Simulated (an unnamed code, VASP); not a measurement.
## C ((6,6) graphene nanotube bundle): VASP beside the unnamed code

Aim: how closely do two programs agree when they are given the same cell, functional and k mesh? Of the first pair: The structure shown is the start of the unnamed-code relaxation below; VASP solves that cell, so the two are compared at the walk's first step.

Program: the unnamed code. Level of theory: plane waves, with VASP 6.6.1 beside it; PBE with D3(BJ). Results are calculated unless marked as measured.

## Step 1: The starting structure

The cell holds 120 atoms: 120 C. Its edges and angles: a = 11.438 Å, b = 11.438 Å, c = 12.136 Å, α = 90.0°, β = 90.0°, γ = 120.0°. It derives from C (graphene). As first built, before any earlier steps moved the atoms or strained the cell (in the runner's words): graphene sheet (a = 2.46 A) rolled into an (6,6) tube of diameter 8.14 A, 5 periods, hexagonal bundle with 3.3 A between walls; minimised with a classical potential (cell length normal to the plane free). The structure's axis is c.

## Step 2: unnamed code: relaxation, PBE with D3(BJ)

The unnamed code runs on its default PAW (the set named soft_2) files.

The two programs are compared at the cell with which this relaxation starts, whose forces are those of its first step.

input.yaml

```yaml
crystal:
  lattice:
    - [11.43761, 0.0, 0.0]
    - [-5.71881, 9.90526, 0.0]
    - [0.0, 0.0, 12.13617]
  atoms:
    - { symbol: C, position: [0.3833, 0.07084, 0.10675] }
    - { symbol: C, position: [0.40183, 0.13956, 0.00675] }
    - { symbol: C, position: [0.40183, 0.26228, 0.20675] }
    - { symbol: C, position: [0.3833, 0.31245, 0.10675] }
    - { symbol: C, position: [0.31245, 0.3833, 0.10675] }
    - { symbol: C, position: [0.26228, 0.40183, 0.20675] }
    - { symbol: C, position: [0.13956, 0.40183, 0.00675] }
    - { symbol: C, position: [0.07084, 0.3833, 0.10675] }
    - { symbol: C, position: [0.92916, 0.31245, 0.10675] }
    - { symbol: C, position: [0.86044, 0.26228, 0.20675] }
    - { symbol: C, position: [0.73772, 0.13956, 0.00675] }
    - { symbol: C, position: [0.68755, 0.07084, 0.10675] }
    - { symbol: C, position: [0.6167, 0.92916, 0.10675] }
    - { symbol: C, position: [0.59817, 0.86044, 0.20675] }
    - { symbol: C, position: [0.59817, 0.73772, 0.20675] }
    - { symbol: C, position: [0.6167, 0.68755, 0.10675] }
    - { symbol: C, position: [0.68755, 0.6167, 0.10675] }
    - { symbol: C, position: [0.73772, 0.59817, 0.20675] }
    - { symbol: C, position: [0.86044, 0.59817, 0.00675] }
    - { symbol: C, position: [0.92916, 0.6167, 0.10675] }
    - { symbol: C, position: [0.07084, 0.68755, 0.10675] }
    - { symbol: C, position: [0.13956, 0.73772, 0.00675] }
    - { symbol: C, position: [0.26228, 0.86044, 0.00675] }
    - { symbol: C, position: [0.31245, 0.92916, 0.10675] }
    - { symbol: C, position: [0.3833, 0.07084, 0.30675] }
    - { symbol: C, position: [0.40183, 0.13956, 0.20675] }
    - { symbol: C, position: [0.40183, 0.26228, 0.40675] }
    - { symbol: C, position: [0.3833, 0.31245, 0.30675] }
    - { symbol: C, position: [0.31245, 0.3833, 0.30675] }
    - { symbol: C, position: [0.26228, 0.40183, 0.40675] }
[... 84 atom lines left out ...]
    - { symbol: C, position: [0.86044, 0.59817, 0.80675] }
    - { symbol: C, position: [0.92916, 0.6167, 0.90675] }
    - { symbol: C, position: [0.07084, 0.68755, 0.90675] }
    - { symbol: C, position: [0.13956, 0.73772, 0.80675] }
    - { symbol: C, position: [0.26228, 0.86044, 0.80675] }
    - { symbol: C, position: [0.31245, 0.92916, 0.90675] }
kpoints:
  mp_grid: { grid: [2, 2, 1] }
hamiltonian:
  xc: pbe
  dispersion: d3bj
scf:
  occupations: { method: fermi_dirac, width: 0.025 }
output:
  forces: true
relax:
  f_tol: 0.05
  max_steps: 41
  cell: {}
```

Run with:

```sh
dft run input.yaml --threads 4 --pin off --max-ram 8192MiB --backend cpu --events-out ev --progress --plain --runs-dir out
```

Numbers of over 12 decimals in the logs are rounded to 6 here.

Log:

```text
Warning: the atoms were moved onto the symmetric positions of the space group found under crystal.symmetry.tolerance 1.0e-5 (fractional; no operation is sought that the atoms, as they stand in a round, miss by more than twice it, and no atom is moved by as much as it), and the run uses the moved positions. Before a round's move an operation carried an atom to 1.14e-4 Å from where it should land, the largest such dist [...]
[...]
- { symbol: C, position: [0.684577, 0.071350, 0.106750] }
    - { symbol: C, position: [0.613227, 0.928650, 0.106750] }
    - { symbol: C, position: [0.594394, 0.859014, 0.206750] }
    - { symbol: C, position: [0.594394, 0.735380, 0.206750] }
    - { symbol: C, position: [0.613227, 0.684577, 0.106750] }
    - { symbol: C, position: [0.684577, 0.613227, 0.106750] }
    - { symbol: C, position: [0.735380, 0.594394, 0.206750] }
    - { symbol: C, position: [0.859014, 0.594394, 0.00675] }
    - { symbol: C, position: [0.928650, 0.613227, 0.106750] }
    - { symbol: C, position: [0.071350, 0.684577, 0.106750] }
    - { symbol: C, position: [0.140986, 0.735380, 0.00675] }
    - { symbol: C, position: [0.264620, 0.859014, 0.00675] }
    - { symbol: C, position: [0.315423, 0.928650, 0.106750] }
    - { symbol: C, position: [0.386773, 0.071350, 0.306750] }
    - { symbol: C, position: [0.405606, 0.140986, 0.206750] }
    - { symbol: C, position: [0.405606, 0.264620, 0.406750] }
    - { symbol: C, position: [0.386773, 0.315423, 0.306750] }
    - { symbol: C, position: [0.315423, 0.386773, 0.306750] }
    - { symbol: C, position: [0.264620, 0.405606, 0.406750] }
    - { symbol: C, position: [0.140986, 0.405606, 0.206750] }
    - { symbol: C, position: [0.071350, 0.386773, 0.306750] }
    - { symbol: C, position: [0.928650, 0.315423, 0.306750] }
    - { symbol: C, position: [0.859014, 0.264620, 0.406750] }
    - { symbol: C, position: [0.735380, 0.140986, 0.206750] }
[...]
- { symbol: C, position: [0.684577, 0.613227, 0.906750] }
    - { symbol: C, position: [0.735380, 0.594394, 0.00675] }
    - { symbol: C, position: [0.859014, 0.594394, 0.80675] }
    - { symbol: C, position: [0.928650, 0.613227, 0.906750] }
    - { symbol: C, position: [0.071350, 0.684577, 0.906750] }
    - { symbol: C, position: [0.140986, 0.735380, 0.80675] }
    - { symbol: C, position: [0.264620, 0.859014, 0.80675] }
    - { symbol: C, position: [0.315423, 0.928650, 0.906750] }
```

Wall time 2.5 min (4 threads of Arm Neoverse V2, shared host); peak memory 4.9 GiB.

## Step 3: VASP: single point, PBE with D3(BJ), start cell, pair 1

The same cell, functional, mesh and smearing now go to VASP, with its own data sets.

Lines of VASP's logs that name or quote its potential files are left out.

INCAR

```
SYSTEM = C
PREC = Accurate
ENCUT = 520
EDIFF = 1E-06
NELM = 120
ISMEAR = -1
SIGMA = 0.025
LREAL = Auto
ALGO = Normal
GGA = PE
IVDW = 12
NBANDS = 336
LORBIT = 11
LWAVE = .FALSE.
LCHARG = .FALSE.
ISIF = 2
LASPH = .TRUE.
GGA_COMPAT = .FALSE.
EFERMI = MIDGAP
KPAR = 2
NCORE = 2
```

POSCAR

```
C
1.0
   11.4376100000      0.0000030000      0.0000000000
   -5.7188070000      9.9052590000      0.0000000000
    0.0000000000      0.0000000000     12.1361700000
C
120
Direct
    0.3832993043      0.0708433547      0.1067496583
    0.4018355060      0.1395562477      0.0067496583
    0.4018355060      0.2622765547      0.2067496583
    0.3832993043      0.3124532460      0.1067496583
    0.3124555736      0.3832969767      0.1067496583
    0.2622788823      0.4018331784      0.2067496583
    0.1395585753      0.4018331784      0.0067496583
    0.0708456823      0.3832969767      0.1067496583
    0.9291582209      0.3124532460      0.1067496583
    0.8604453279      0.2622765547      0.2067496583
    0.7377250209      0.1395562477      0.0067496583
    0.6875483296      0.0708433547      0.1067496583
    0.6167045989      0.9291558933      0.1067496583
    0.5981683972      0.8604430003      0.2067496583
    0.5981683972      0.7377226933      0.2067496583
    0.6167045989      0.6875460020      0.1067496583
    0.6875483296      0.6167022713      0.1067496583
    0.7377250209      0.5981660696      0.2067496583
    0.8604453279      0.5981660696      0.0067496583
    0.9291582209      0.6167022713      0.1067496583
    0.0708456823      0.6875460020      0.1067496583
    0.1395585753      0.7377226933      0.0067496583
    0.2622788823      0.8604430003      0.0067496583
    0.3124555736      0.9291558933      0.1067496583
    0.3832993043      0.0708433547      0.3067496583
    0.4018355060      0.1395562477      0.2067496583
    0.4018355060      0.2622765547      0.4067496583
    0.3832993043      0.3124532460      0.3067496583
    0.3124555736      0.3832969767      0.3067496583
    0.2622788823      0.4018331784      0.4067496583
[... 84 atom lines left out ...]
    0.8604453279      0.5981660696      0.8067496583
    0.9291582209      0.6167022713      0.9067496583
    0.0708456823      0.6875460020      0.9067496583
    0.1395585753      0.7377226933      0.8067496583
    0.2622788823      0.8604430003      0.8067496583
    0.3124555736      0.9291558933      0.9067496583
```

KPOINTS

```
Automatic mesh
0
Gamma
2 2 1
0 0 0
```

The projector-augmented-wave data sets are C (PBE family, release 64).

Run with:

```sh
mpirun -np 16 vasp_std
```

Log:

```text
[banner, memory and clock lines left out]
running   16 mpi-ranks, on    1 nodes
[...]
LDA part: xc-table for (Slater+PW92), standard interpolation
 POSCAR, INCAR and KPOINTS ok, starting setup
[...]
entering main loop
       N       E                     dE             d eps       ncg     rms          rms(c)
DAV:   1     0.259914027840E+04    0.25991E+04   -0.23569E+05  1352   0.130E+03
DAV:   2    -0.879764786066E+03   -0.34789E+04   -0.32824E+04  1696   0.302E+02
DAV:   3    -0.116782190054E+04   -0.28806E+03   -0.28418E+03  1608   0.855E+01
DAV:   4    -0.117521556620E+04   -0.73937E+01   -0.73642E+01  1728   0.150E+01
[...]
DAV:  16    -0.109017711707E+04   -0.54775E-05   -0.13842E-06  1192   0.209E-03    0.240E-03
DAV:  17    -0.109017711863E+04   -0.15611E-05   -0.12735E-06  1120   0.193E-03    0.815E-04
DAV:  18    -0.109017711931E+04   -0.67909E-06   -0.16173E-07   944   0.743E-04
   1 F= -.11044549E+04 E0= -.11044549E+04  d E =-.783019E-16
```

Parts of OUTCAR (step 3):

```text
  FREE ENERGIE OF THE ION-ELECTRON SYSTEM (eV)
  ---------------------------------------------------
  free  energy   TOTEN  =     -1104.4549332002 eV

  energy  without entropy=    -1104.4549332002  energy(sigma->0) =    -1104.45493320
```

The run ends at a pressure of 11.29 GPa, with forces up to 0.37 eV/Å.

## Step 4: Side by side

Known differences besides the potentials themselves: the unnamed code takes its cutoff from its data sets, VASP runs at 520 eV. Total energies have different zeros and are not compared.

Forces on 10 of the 120 atoms, those with the largest forces and the largest differences (eV/Å; atoms numbered as in POSCAR):

| atom | unnamed code x, y, z | VASP x, y, z |
| --- | --- | --- |
| C3 | 0.346, 0.029, 0.000 | 0.360, 0.039, 0.000 |
| C10 | -0.346, 0.029, 0.000 | -0.360, 0.039, 0.000 |
| C12 | -0.312, -0.161, 0.000 | -0.328, -0.162, 0.000 |
| C15 | -0.346, -0.029, 0.000 | -0.360, -0.039, 0.000 |
| C24 | 0.312, 0.161, 0.000 | 0.328, 0.162, 0.000 |
| C36 | -0.312, -0.161, 0.000 | -0.328, -0.162, 0.000 |
| C48 | 0.312, 0.161, 0.000 | 0.328, 0.162, 0.000 |
| C60 | -0.312, -0.161, 0.000 | -0.328, -0.162, 0.000 |
| C84 | -0.312, -0.161, 0.000 | -0.328, -0.162, 0.000 |
| C96 | 0.312, 0.161, 0.000 | 0.328, 0.162, 0.000 |

The forces differ by 9.7 meV/Å r.m.s., which is 4.6 % of the r.m.s. force of 0.210 eV/Å (both taken over all components). Where the cell holds vacuum, a pressure given here is an average over it and none of the material.

## Step 5: unnamed code: relaxation, PBE with D3(BJ)

This run makes the geometry at which the two programs are then compared.

The structure compared here is the end of the unnamed-code relaxation.

This is the run of step 2 again, met here at its other cell.

## Step 6: VASP: single point, PBE with D3(BJ), relaxed cell, pair 2

The same cell, functional, mesh and smearing now go to VASP, with its own data sets.

Edit INCAR of step 3 so:

```diff
@@ -2,3 +2,3 @@
 PREC = Accurate
-ENCUT = 520
+ENCUT = 600
 EDIFF = 1E-06
```

POSCAR

```
C
1.0
   11.5015000000      0.0000030000      0.0000000000
   -5.7507520000      9.9605890000      0.0000000000
    0.0000000000      0.0000000000     12.3448340000
C
120
Direct
    0.3867700000      0.0713500000      0.1067500000
    0.4056100000      0.1409900000      0.0067500000
    0.4056100000      0.2646200000      0.2067500000
    0.3867700000      0.3154200000      0.1067500000
    0.3154200000      0.3867700000      0.1067500000
    0.2646200000      0.4056100000      0.2067500000
    0.1409900000      0.4056100000      0.0067500000
    0.0713500000      0.3867700000      0.1067500000
    0.9286500000      0.3154200000      0.1067500000
    0.8590100000      0.2646200000      0.2067500000
    0.7353800000      0.1409900000      0.0067500000
    0.6845800000      0.0713500000      0.1067500000
    0.6132300000      0.9286500000      0.1067500000
    0.5943900000      0.8590100000      0.2067500000
    0.5943900000      0.7353800000      0.2067500000
    0.6132300000      0.6845800000      0.1067500000
    0.6845800000      0.6132300000      0.1067500000
    0.7353800000      0.5943900000      0.2067500000
    0.8590100000      0.5943900000      0.0067500000
    0.9286500000      0.6132300000      0.1067500000
    0.0713500000      0.6845800000      0.1067500000
    0.1409900000      0.7353800000      0.0067500000
    0.2646200000      0.8590100000      0.0067500000
    0.3154200000      0.9286500000      0.1067500000
    0.3867700000      0.0713500000      0.3067500000
    0.4056100000      0.1409900000      0.2067500000
    0.4056100000      0.2646200000      0.4067500000
    0.3867700000      0.3154200000      0.3067500000
    0.3154200000      0.3867700000      0.3067500000
    0.2646200000      0.4056100000      0.4067500000
[... 84 atom lines left out ...]
    0.8590100000      0.5943900000      0.8067500000
    0.9286500000      0.6132300000      0.9067500000
    0.0713500000      0.6845800000      0.9067500000
    0.1409900000      0.7353800000      0.8067500000
    0.2646200000      0.8590100000      0.8067500000
    0.3154200000      0.9286500000      0.9067500000
```

KPOINTS is that of step 3.

Run with:

```sh
mpirun -np 16 vasp_std
```

Log:

```text
[... set-up lines as in an earlier step ...]
 entering main loop
       N       E                     dE             d eps       ncg     rms          rms(c)
DAV:   1     0.273424153216E+04    0.27342E+04   -0.25174E+05  1344   0.145E+03
DAV:   2    -0.850144743941E+03   -0.35844E+04   -0.33792E+04  1688   0.310E+02
DAV:   3    -0.115774060767E+04   -0.30760E+03   -0.30326E+03  1608   0.880E+01
DAV:   4    -0.116604999288E+04   -0.83094E+01   -0.82669E+01  1720   0.158E+01
[...]
DAV:  16    -0.109270049394E+04   -0.44947E-05   -0.11207E-06  1168   0.198E-03    0.230E-03
DAV:  17    -0.109270049532E+04   -0.13818E-05   -0.12879E-06  1120   0.199E-03    0.706E-04
DAV:  18    -0.109270049602E+04   -0.69502E-06   -0.16441E-07   952   0.759E-04
   1 F= -.11071433E+04 E0= -.11071433E+04  d E =-.827031E-14
```

Parts of OUTCAR (step 6):

```text
  FREE ENERGIE OF THE ION-ELECTRON SYSTEM (eV)
  ---------------------------------------------------
  free  energy   TOTEN  =     -1107.1432698306 eV

  energy  without entropy=    -1107.1432698306  energy(sigma->0) =    -1107.14326983
```

The run ends at a pressure of 0.02 GPa, with forces up to 0.011 eV/Å.

## Step 7: Side by side

What differs besides the data sets and the points named for the pairs above, as far as they apply: the unnamed code takes its cutoff from its data sets, VASP runs at 600 eV. Total energies have different zeros and are not compared.

Compared:

| quantity | unnamed code | VASP | difference |
| --- | --- | --- | --- |
| pressure (GPa) | 0.01 | 0.02 | -0.01 |
| gap on the k mesh (eV) | 1.650 | 1.648 | +0.002 |

The largest component of a force difference here is 11 meV/Å. A gap on the mesh is an upper bound, since the band edges may lie between its points. Where the cell holds vacuum, a pressure given here is an average over it and none of the material.

## Step 8: Outcome

* r.m.s. force difference (single point, PBE with D3(BJ), start cell, pair 1): 4.6 % of the r.m.s. force
* difference in gap on the k mesh (single point, PBE with D3(BJ), relaxed cell, pair 2): 0.0021 eV
* r.m.s. force difference (single point, PBE with D3(BJ), relaxed cell, pair 2): 6.4 meV/Å

What this shows: The r.m.s. force difference is 4.6 % of the r.m.s. force (single point, PBE with D3(BJ), start cell, pair 1), beyond the 3 % picked in this series as the mark of a large difference. How closely two codes agree says nothing of how well the functional describes the real material.

[Lines on the potential files, build, host, timing and source positions are cut from VASP's logs without a mark.]

[Logs are printed without paths, hosts, clocks, repeated set-up lines and the standing remarks that a program may print on its own settings, such as how far it seeks lower states.]

[Hosts, paths, dates, database ids (printed as entryN), source tags and the programs' standing remarks are cut or masked in the printed files.]

[VASP runs that did not converge can be left out without a line of their own.]
